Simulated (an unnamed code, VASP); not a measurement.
## Ni (Ni wire along [111], 13 atoms a period): VASP beside the unnamed code

Aim: how closely do two programs agree when they are given the same cell, functional and k mesh? The cell is taken from a series of runs on this material, whose earlier steps may have relaxed, scaled, displaced or heated it; both programs get it as it stands.

Program: the unnamed code. Level of theory: plane waves, with VASP 6.6.1 beside it; PBE. Results are calculated unless marked as measured.

## Step 1: The structure

The cell holds 13 atoms: 13 Ni. Cell: a = 11.778 Å, b = 11.111 Å, c = 5.801 Å, α = 90.0°, β = 90.0°, γ = 90.0°. Vacuum lies along a and b. The structure's axis is c.

As a file:

```cif
data_structure
_symmetry_space_group_name_H-M 'P 1'
_symmetry_Int_Tables_number 1
_cell_length_a 11.7780
_cell_length_b 11.1110
_cell_length_c 5.8011
_cell_angle_alpha 90.000
_cell_angle_beta 90.000
_cell_angle_gamma 90.000
_cell_volume 759.16
loop_
_atom_site_label
_atom_site_type_symbol
_atom_site_fract_x
_atom_site_fract_y
_atom_site_fract_z
_atom_site_occupancy
Ni1 Ni 0.29871 0.50000 0.00000 1
Ni2 Ni 0.39928 0.68471 0.00012 1
Ni3 Ni 0.50000 0.50000 0.00000 1
Ni4 Ni 0.60072 0.68471 0.00012 1
Ni5 Ni 0.39734 0.43719 0.33794 1
Ni6 Ni 0.50000 0.62560 0.33798 1
Ni7 Ni 0.60266 0.43719 0.33794 1
Ni8 Ni 0.39734 0.56281 0.66206 1
Ni9 Ni 0.50000 0.37440 0.66202 1
Ni10 Ni 0.60266 0.56281 0.66206 1
Ni11 Ni 0.39928 0.31529 0.99988 1
Ni12 Ni 0.60072 0.31529 0.99988 1
Ni13 Ni 0.70129 0.50000 0.00000 1
```

## Step 2: unnamed code: single point, PBE

The unnamed code runs on its PAW soft_1 files.

With cell and atoms fixed, the geometry can't cause a difference; cores, projectors, grids and the points listed under the comparison can.

input.yaml

```yaml
crystal:
  lattice:
    - [11.778, 0.0, 0.0]
    - [0.0, 11.111, 0.0]
    - [0.0, 0.0, 5.8010620094]
  atoms:
    - { symbol: Ni, position: [0.298706366, 0.5, 0.0], spin: 0.69 }
    - { symbol: Ni, position: [0.399281052, 0.684709866, 0.00012178], spin: 0.69 }
    - { symbol: Ni, position: [0.5, 0.5, 0.0], spin: 0.31 }
    - { symbol: Ni, position: [0.600718948, 0.684709866, 0.00012178], spin: 0.69 }
    - { symbol: Ni, position: [0.397341513, 0.437192376, 0.337943942], spin: 0.72 }
    - { symbol: Ni, position: [0.5, 0.625597804, 0.337976831], spin: 0.72 }
    - { symbol: Ni, position: [0.602658487, 0.437192376, 0.337943942], spin: 0.72 }
    - { symbol: Ni, position: [0.397341513, 0.562807624, 0.662056058], spin: 0.72 }
    - { symbol: Ni, position: [0.5, 0.374402196, 0.662023169], spin: 0.72 }
    - { symbol: Ni, position: [0.602658487, 0.562807624, 0.662056058], spin: 0.72 }
    - { symbol: Ni, position: [0.399281052, 0.315290134, 0.99987822], spin: 0.69 }
    - { symbol: Ni, position: [0.600718948, 0.315290134, 0.99987822], spin: 0.69 }
    - { symbol: Ni, position: [0.701293634, 0.5, 0.0], spin: 0.69 }
magnetization:
  spin_polarized: true
kpoints:
  mp_grid: { grid: [1, 1, 14] }
  band_path: { path: ["Γ", Z], npoints: 90 }
scf:
  occupations: { method: fermi_dirac, width: 0.05 }
hamiltonian:
  xc: pbe
  pseudopotentials: { kind: paw, paw: { folder: soft_1 } }
output:
  dos: { e_range: [-5, 4] }
  write_potential: true
  write_density: true
  volumetric_format: npy
```

On the command line:

```sh
> dft run input.yaml --threads 4 --pin off --max-ram 16384MiB --backend cpu --events-out ev --progress --plain --runs-dir out
```

Numbers of over 12 decimals in the logs are rounded to 6 here.

Output:

```text
Engine: dft, x86_64-unknown-linux-gnu
Pseudopotentials: kind: paw
Pseudopotential: Ni, paw, valence charge 18, recommended cutoff 420 eV (normal), soft_1/Ni.paw
Functional definition: PBE
  parameter kappa = 0.804
  parameter beta = 0.066725
  exchange = pbe_x(kappa = kappa, mu = beta*pi^2/3)
  correlation = pbe_c(beta = beta)
Crystal: 13 atoms, lattice volume = 759.158 Å³
Basis set: ecut = 420 eV, 14845 PW (Γ)
Bands: 146, of which v1, the nominal top of the filled ones, is band 117 counted from 1 (116 counted from 0)
Symmetry: 4 space group operations
Space group: P2/m (ITA 10), of the structure as read, at distance tolerance 9.1e-5 Å
Magnetic group: BNS 10.42 (UNI 49), of the structure as read, at distance tolerance 9.1e-5 Å
k-points: 8 of 14
Non-local potential: Ni, projectors of the file, l = 0: 3, l = 1: 2, l = 2: 3, l = 3: 1
PAW form: soft (Blöchl's): semilocal exchange-correlation on the pseudo side does not see the compensation charge
PAW one-centre angular grid: Ni, 590 points (default); XC on 64 Gauss nodes
Initial density: superposition of atomic densities (neutral atoms: chi_scale 0, normalization atom)
Starting moments: Σ|m| = 8.77 μB on 13 of 13 sites
Initial wavefunctions: pseudopotential atomic-orbital guess
Functional: x = pbe(κ = 0.804, μ = 0.219515), c = pbe(β = 0.066725)
SCF iter   1: F=—  HF=-75884.725657 eV  |F-HF|=—  |Δ(HF+E_count)|=         —  Δρ=2.78e-2 (↑2.78e-2 ↓1.54e-2)  dr2=3.00e1  dr2_m=1.54e0  M=9.786 μB ∫|m|=10.335 μB  β_m=0.30  ethr=3.10e-3  ⟨swp⟩=8.2  Hψ=11596  notcnv=0  defer=100
Mixer restart at iter 1: flushing history
preconditioner: auto → LDOS  [metal: Δε(μ)=0.028 eV  Ē_g=5.619 eV  σ=0.050 eV  W_gap=0.14  n_scr=142 (ndim 8)  ℏωp=15.4 eV  f_vac=0.671  D(μ)=34.75/eV (n_scr^D=300)]
spin=Collinear: LDOS preconditioning applied to the charge; magnetization (m = ρ↑ − ρ↓) channel mixes plain (no charge-response kernel on spin).
SCF iter   2: F=—  HF=-75887.761756 eV  |F-HF|=—  |Δ(HF+E_count)|=    3.04e0  Δρ=1.98e-2 (↑1.98e-2 ↓9.15e-3)  dr2=7.02e0  dr2_m=8.71e-1  M=9.952 μB ∫|m|=10.659 μB  β_m=0.41  ethr=3.10e-3  ⟨swp⟩=3.0  Hψ=4091  notcnv=0  defer=194
SCF iter   3: F=—  HF=-75896.038305 eV  |F-HF|=—  |Δ(HF+E_count)|=    8.28e0  Δρ=9.19e-3 (↑4.53e-3 ↓9.19e-3)  dr2=3.77e-1  dr2_m=2.65e-1  M=10.021 μB ∫|m|=10.952 μB  β_m=0.46  ethr=3.00e-3  ⟨swp⟩=2.9  Hψ=3883  notcnv=0  defer=195
SCF iter   4: F=—  HF=-75897.662817 eV  |F-HF|=—  |Δ(HF+E_count)|=    1.62e0  Δρ=5.31e-3 (↑2.65e-3 ↓5.31e-3)  dr2=3.83e-1  dr2_m=3.42e-2  M=9.051 μB ∫|m|=10.242 μB  β_m=0.56  ethr=1.61e-4  ⟨swp⟩=2.9  Hψ=3831  notcnv=0  defer=195
SCF iter   5: F=—  HF=-75898.871980 eV  |F-HF|=—  |Δ(HF+E_count)|=    1.21e0  Δρ=3.63e-3 (↑2.21e-3 ↓3.63e-3)  dr2=6.55e-2  dr2_m=4.98e-2  M=8.692 μB ∫|m|=10.029 μB  β_m=0.78  ethr=1.61e-4  ⟨swp⟩=3.0  Hψ=3734  notcnv=0  defer=195
SCF iter   6: F=—  HF=-75899.159323 eV  |F-HF|=—  |Δ(HF+E_count)|=   2.87e-1  Δρ=5.17e-3 (↑1.36e-3 ↓5.17e-3)  dr2=1.69e-1  dr2_m=3.48e-2  M=8.380 μB ∫|m|=9.772 μB  β_m=0.89  ethr=2.80e-5  ⟨swp⟩=2.0  Hψ=3901  notcnv=0  defer=202
SCF iter   7: F=—  HF=-75899.186410 eV  |F-HF|=—  |Δ(HF+E_count)|=   2.71e-2  Δρ=9.30e-4 (↑9.30e-4 ↓5.56e-4)  dr2=1.58e-3  dr2_m=3.39e-3  M=8.301 μB ∫|m|=9.703 μB  β_m=0.94  ethr=2.80e-5  ⟨swp⟩=3.2  Hψ=5250  notcnv=0  defer=202
SCF iter   8: F=—  HF=-75899.186988 eV  |F-HF|=—  |Δ(HF+E_count)|=   5.78e-4  Δρ=3.61e-4 (↑2.51e-4 ↓3.61e-4)  dr2=8.51e-4  dr2_m=4.11e-4  M=8.280 μB ∫|m|=9.664 μB  β_m=0.91  ethr=6.74e-7  ⟨swp⟩=2.2  Hψ=4357  notcnv=0  defer=202
SCF iter   9: F=—  HF=-75899.186994 eV  |F-HF|=—  |Δ(HF+E_count)|=   5.37e-6  Δρ=1.87e-4 (↑1.87e-4 ↓1.82e-4)  dr2=4.75e-4  dr2_m=8.74e-5  M=8.277 μB ∫|m|=9.656 μB  β_m=0.78  ethr=3.64e-7  ⟨swp⟩=2.0  Hψ=4188  notcnv=0  defer=202
SCF iter  10: F=—  HF=-75899.186929 eV  |F-HF|=—  |Δ(HF+E_count)|=   6.48e-5  Δρ=1.34e-4 (↑5.26e-5 ↓1.34e-4)  dr2=1.47e-4  dr2_m=2.03e-5  M=8.279 μB ∫|m|=9.652 μB  β_m=0.66  ethr=2.03e-7  ⟨swp⟩=2.1  Hψ=4227  notcnv=0  defer=202
SCF iter  11: F=—  HF=-75899.186893 eV  |F-HF|=—  |Δ(HF+E_count)|=   3.60e-5  Δρ=5.77e-5 (↑5.52e-5 ↓5.77e-5)  dr2=8.49e-6  dr2_m=2.04e-5  M=8.278 μB ∫|m|=9.651 μB  β_m=0.74  ethr=6.27e-8  ⟨swp⟩=2.1  Hψ=4214  notcnv=0  defer=202
SCF iter  12: F=—  HF=-75899.186897 eV  |F-HF|=—  |Δ(HF+E_count)|=   4.51e-6  Δρ=2.75e-5 (↑2.04e-5 ↓2.75e-5)  dr2=2.42e-6  dr2_m=3.31e-6  M=8.276 μB ∫|m|=9.648 μB  β_m=0.87  ethr=3.63e-9  ⟨swp⟩=2.5  Hψ=4060  notcnv=0  defer=202
SCF iter  13: F=—  HF=-75899.186898 eV  |F-HF|=—  |Δ(HF+E_count)|=   1.18e-6  Δρ=1.69e-5 (↑8.55e-6 ↓1.69e-5)  dr2=3.03e-6  dr2_m=4.05e-7  M=8.276 μB ∫|m|=9.646 μB  β_m=0.71  ethr=1.03e-9  ⟨swp⟩=3.2  Hψ=5053  notcnv=0  defer=202
SCF iter  14: F=—  HF=-75899.186898 eV  |F-HF|=—  |Δ(HF+E_count)|=   6.33e-7  Δρ=3.38e-6 (↑3.38e-6 ↓2.45e-6)  dr2=1.54e-7  dr2_m=2.27e-8  M=8.276 μB ∫|m|=9.646 μB  β_m=0.82  ethr=1.03e-9  ⟨swp⟩=2.0  Hψ=3388  notcnv=0  defer=202
[...]
NSCF: frozen V_eff on 91 k-points
SCF converged after 16 iterations
Magnetization: 8.2761 μB (121.1381 up, 112.8619 down)
Absolute magnetization: 9.6565 μB (∫|ρ↑−ρ↓|, with the PAW one-centre terms)
Spin contamination: 0.1442 ħ² per cell (⟨S²⟩ above its minimum at these occupations)
Per-site moments (μB) at R_I (Å): [(0.694037, 0.977476), (0.691342, 0.977476), (0.306089, 0.977826), (0.691342, 0.977476), (0.718735, 0.965911), (0.717253, 0.965911), (0.718735, 0.965911), (0.718735, 0.965911), (0.717253, 0.965911), (0.718735, 0.965911), (0.691342, 0.977476), (0.691342, 0.977476), (0.694037, 0.977476)]
Free energy (F): -75899.186898 eV
Harris-Foulkes:  -75899.186898 eV  (|F-HF|=2.86e-8)
Internal energy: -75898.999004 eV  (E = F + TS)
E sigma→0 (E₀):  -75899.092951 eV
Entropy (-TS):   -0.187894 eV (-14.453 meV/atom)
Fermi energy:    0.093122 eV
--- Per-component energies (eV) ---
  E_band       = -7827.571258
  E_kinetic    = 4408.072203
  E_local      = -170802.902032  (includes V_loc(G=0)·N_el)
  E_nonlocal   = -1481.217536
  E_hartree    = 84899.612658
  E_xc         = -1441.558129
  E_vxc        = -1857.341124  (∫ρ·V_xc dr)
  E_paw        = -21595.575975  (= ΣΔE_a)
  E_vpaw       = -7893.418778  (= ΣTr[D̂ρ^β])
  E_aug_tail   = 0.011915  (compensation charges beyond the density's cutoff)
  E_ewald      = 30114.557891
  E_smearing   = -0.187894  (= −TS)
  E_closure    = -0.000000  (closes the sum)
  Σ components = -75899.186898   (vs F -75899.186898, Δ=0.00e0)
--- Band table (eV; the first three rows and the last of 16) ---
  k-point 0 ↑: bands = [... 113 lower, -0.5912, -0.5910, -0.5710, -0.4975, -0.4971, -0.4292, -0.2869, -0.1469, ... 25 higher]
  k-point 1 ↑: bands = [... 113 lower, -0.5901, -0.5898, -0.5729, -0.5011, -0.5007, -0.4546, -0.2535, -0.2465, ... 25 higher]
  k-point 2 ↑: bands = [... 113 lower, -0.5868, -0.5865, -0.5805, -0.5116, -0.5113, -0.4952, -0.3826, -0.1890, ... 25 higher]
  k-point 7 ↓: bands = [... 113 lower, 0.2075, 0.2273, 0.2439, 0.2445, 0.2487, 0.2516, 0.3503, 0.5211, ... 25 higher]
```

The job ended after 2.5 min (4 threads of Intel Xeon Platinum 8488C (Sapphire Rapids), shared host; peak memory 8.4 GiB).

In the SCF lines HF is the Harris–Foulkes energy and dr2 the Hartree energy of the density residual, in eV; the loop may stop once dr2 is under the threshold and the program's other checks hold. Hψ counts applications of the Hamiltonian.

(Part 1 of 2 ends here.)

[Lines on the potential files, build, host, timing and source positions are cut from VASP's logs without a mark.]

[Logs are printed without paths, hosts, clocks, repeated set-up lines and the standing remarks that a program may print on its own settings, such as how far it seeks lower states.]

[Hosts, paths, dates, database ids (printed as entryN), source tags and the programs' standing remarks are cut or masked in the printed files.]

[VASP runs that did not converge can be left out without a line of their own.]
